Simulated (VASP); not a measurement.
Method: PBE GGA with D3 dispersion (Becke-Johnson damping), VASP's PBE PAW potentials (set 64) (plane waves; VASP 6.6.1).

VASP input:

### KPOINTS
```
Automatic mesh
0
Gamma
 8 8 2
```

**POSCAR**
```
MoSe2
1.0
  1.6394334121  -2.8395823826   0.0000000000
  1.6394334121   2.8395823826   0.0000000000
  0.0000000000   0.0000000000  12.7046682783
Mo Se
2 4
Direct
  0.3333330000   0.6666670000   0.2500000000
  0.6666670000   0.3333330000   0.7500000000
  0.3333330000   0.6666670000   0.8818592666
  0.6666670000   0.3333330000   0.3818592666
  0.6666670000   0.3333330000   0.1181407334
  0.3333330000   0.6666670000   0.6181407334
```

INCAR:
```
! general
SYSTEM =MoSe2
PREC   =Accurate
ENCUT  =520   ! plane-wave cut-off (eV)
LREAL  =.False.   ! projection in real space or not
LASPH  =.True.   ! aspherical one-centre terms

! electronic loop
EDIFF  =1E-7
NELM   =100   ! most electronic steps
ALGO   =Normal   ! blocked Davidson
LMAXMIX=4

! smearing
ISMEAR =0   ! Gaussian
SIGMA  =0.05   ! width (eV)

! functional
GGA    =PE   ! PBE
IVDW   =12   ! D3, Becke-Johnson

! ions
IBRION =2
NSW    =30
ISIF   =4   ! ions and shape, fixed volume
EDIFFG =-0.01   ! ionic stop

! output
LWAVE  =.False.
LCHARG =.False.
```

POTCAR, in this order: Mo_sv Se (PBE.64 set). Program: vasp_std.

The resulting files:

**OUTCAR**
```
 ion  position               nearest neighbor table
   1  0.333  0.667  0.250-   4 2.53   5 2.53   4 2.53   5 2.53   4 2.53   5 2.53
   2  0.667  0.333  0.750-   3 2.53   6 2.53   3 2.53   6 2.53   3 2.53   6 2.53
   3  0.333  0.667  0.882-   2 2.53   2 2.53   2 2.53
   4  0.667  0.333  0.382-   1 2.53   1 2.53   1 2.53
   5  0.667  0.333  0.118-   1 2.53   1 2.53   1 2.53
   6  0.333  0.667  0.618-   2 2.53   2 2.53   2 2.53
  LATTYP: Found a hexagonal cell.
 ALAT       =     3.2788671855
 C/A-ratio  =     3.8747126857
 Subroutine PRICEL returns:
 Original cell was already a primitive cell.
 Subroutine GETGRP returns: Found 24 space group operations
The static configuration has the point symmetry D_3d.
 The point group associated with its full space group is D_6h.
The dynamic configuration has the point symmetry D_3d.
 Subroutine INISYM returns: Found 24 space group operations
 Subroutine IBZKPT returns following result:
 Found     20 irreducible k-points:

 Following reciprocal coordinates:
            Coordinates               Weight
  0.000000  0.000000  0.000000      1.000000
  0.125000  0.000000  0.000000      6.000000
  0.250000  0.000000  0.000000      6.000000
  0.375000  0.000000  0.000000      6.000000
  0.500000  0.000000  0.000000      3.000000
  0.125000  0.125000  0.000000      6.000000
  0.250000  0.125000  0.000000     12.000000
  0.375000  0.125000  0.000000     12.000000
  0.250000  0.250000  0.000000      6.000000
  0.375000  0.250000  0.000000      6.000000
  0.000000  0.000000  0.500000      1.000000
  0.125000  0.000000  0.500000      6.000000
  0.250000  0.000000  0.500000      6.000000
  0.375000  0.000000  0.500000      6.000000
  0.500000  0.000000  0.500000      3.000000
  0.125000  0.125000  0.500000      6.000000
  0.250000  0.125000  0.500000     12.000000
  0.375000  0.125000  0.500000     12.000000
...
```

**OSZICAR**
```
       N       E                     dE             d eps       ncg     rms          rms(c)
DAV:   1     0.445919476507E+03    0.44592E+03   -0.29066E+04  1392   0.157E+03
DAV:   2    -0.169266287142E+02   -0.46285E+03   -0.45294E+03  1557   0.385E+02
DAV:   3    -0.412177426134E+02   -0.24291E+02   -0.24137E+02  1565   0.755E+01
DAV:   4    -0.417323521095E+02   -0.51461E+00   -0.51323E+00  1541   0.105E+01
DAV:   5    -0.417430053089E+02   -0.10653E-01   -0.10641E-01  1576   0.138E+00    0.253E+01
DAV:   6    -0.405334687354E+02    0.12095E+01   -0.16263E+01  1359   0.205E+01    0.760E+00
DAV:   7    -0.401708681801E+02    0.36260E+00   -0.10538E+01  1416   0.145E+01    0.683E+00
DAV:   8    -0.398044297448E+02    0.36644E+00   -0.16226E+00  1586   0.646E+00    0.173E+00
DAV:   9    -0.398099285772E+02   -0.54988E-02   -0.14735E-01  1611   0.186E+00    0.969E-01
DAV:  10    -0.398049524527E+02    0.49761E-02   -0.32922E-02  1569   0.102E+00    0.131E-01
DAV:  11    -0.398052030501E+02   -0.25060E-03   -0.11051E-03  1512   0.182E-01    0.522E-02
DAV:  12    -0.398051923989E+02    0.10651E-04   -0.21615E-04  1624   0.842E-02    0.139E-02
DAV:  13    -0.398052060901E+02   -0.13691E-04   -0.45083E-05  1436   0.377E-02    0.135E-02
DAV:  14    -0.398052063132E+02   -0.22315E-06   -0.88444E-06  1628   0.168E-02    0.298E-03
DAV:  15    -0.398052064062E+02   -0.92930E-07   -0.25473E-07  1305   0.246E-03
   1 F= -.42683320E+02 E0= -.42683320E+02  d E =-.426833E+02
```

File OUTCAR:
```
------------------------ aborting loop because EDIFF is reached ----------------------------------------
 Edisp (eV)   -2.87811
  FORCE on cell =-STRESS in cart. coord.  units (eV):
  Direction    XX          YY          ZZ          XY          YZ          ZX
  --------------------------------------------------------------------------------------
  Total       0.01790     0.01790     0.10568    -0.00000     0.00000    -0.00000
  in kB       0.24245     0.24245     1.43145    -0.00000     0.00000    -0.00000
  external pressure =        0.64 kB  Pullay stress =        0.00 kB
  volume of cell :      118.29
      direct lattice vectors                 reciprocal lattice vectors
     1.639433412 -2.839582383  0.000000000     0.304983415 -0.176082231  0.000000000
     1.639433412  2.839582383  0.000000000     0.304983415  0.176082231  0.000000000
     0.000000000  0.000000000 12.704668278     0.000000000  0.000000000  0.078711225
  FREE ENERGIE OF THE ION-ELECTRON SYSTEM (eV)
  ---------------------------------------------------
  free  energy   TOTEN  =       -42.6833200991 eV

  energy  without entropy=      -42.6833200991  energy(sigma->0) =      -42.68332010

 reached required accuracy - stopping structural energy minimisation
```
(Selected blocks of OUTCAR.)

The compound is MoSe2 in the 2H layered structure. It was relaxed first.
